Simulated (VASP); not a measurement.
**C (space group Cmme): computed properties**

Computed with LDA (Ceperley-Alder, Perdew-Zunger), VASP's LDA PAW potentials (set 64) (plane waves; VASP 6.6.1).

| Quantity | Value |
|---|---|
| space group | Cmme (67) |
| cell | a = 2.449 Å, b = 4.238 Å, c = 6.609 Å, α = β = γ = 90.00° |
| volume per atom | 8.57 Å³/atom |
| band gap (over mesh and band path) | none (metal, semimetal or under 0.01 eV) |
| density | 2.33 g/cm³ |
| optical Γ-point spectrum | 49i, 53, 128, 883, 887, 1554, 1568, 1604, 1614 cm⁻¹ |

C has the orthorhombic space group Cmme (No. 67), Pearson symbol oS8. Conventional cell: a = 2.449 Å, b = 4.238 Å, c = 6.609 Å, α = 90.00°, β = 90.00°, γ = 90.00°. C on 8m is coordinated by 3 C at 1.413 Å (trigonal planar). (Neighbours: up to the widest gap in distance over summed covalent radii, below 1.35, at either atom.)
(The calculation used a cell of 4 atoms; values per cell refer to that cell.)

The structure comes from a computed database's C entry (Cmme); how it stands against other phases isn't given here. It was relaxed first, which changed the volume by -6 %. Symmetry was kept, and the imaginary Γ-point mode (49i cm⁻¹) shows that this stacking of graphite-like layers is a saddle point at this level, not a stable phase.
